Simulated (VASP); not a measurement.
The cell holds one Bi2Se3 (tetradymite) monolayer, with vacuum along c. Ionisation potential and electron affinity count from the cell's own band edges, surface states included.

Data:

```yaml
crystal:
  lattice:
    - [4.12484, 0.00000, 0.00000]
    - [-2.06242, 3.57222, 0.00000]
    - [0.00000, 0.00000, 22.96836]
  atoms:
    - { symbol: Bi, position: [0.33333, 0.66667, 0.41615] }
    - { symbol: Bi, position: [0.00000, 0.00000, 0.58385] }
    - { symbol: Se, position: [0.00000, 0.00000, 0.34819] }
    - { symbol: Se, position: [0.66667, 0.33333, 0.50000] }
    - { symbol: Se, position: [0.33333, 0.66667, 0.65181] }
```

Method: PBEsol GGA without spin–orbit coupling (which shifts the band edges of bismuth compounds markedly) or a dispersion correction, VASP's PBE PAW potentials (set 64) (plane waves; VASP 6.6.1). Settings: 400 eV cut-off, 12×12×1 Γ-centred mesh, Gaussian smearing of 0.050 eV, potentials Bi_d Se.

```yaml
energy_to_cut_it_from_the_bulk_per_area: 6.6 meV/Å² (rough)
ionisation_potential: 5.97 eV
electron_affinity: 5.15 eV
```

The cell is a sheet with vacuum, built from Bi2Se3 (tetradymite).
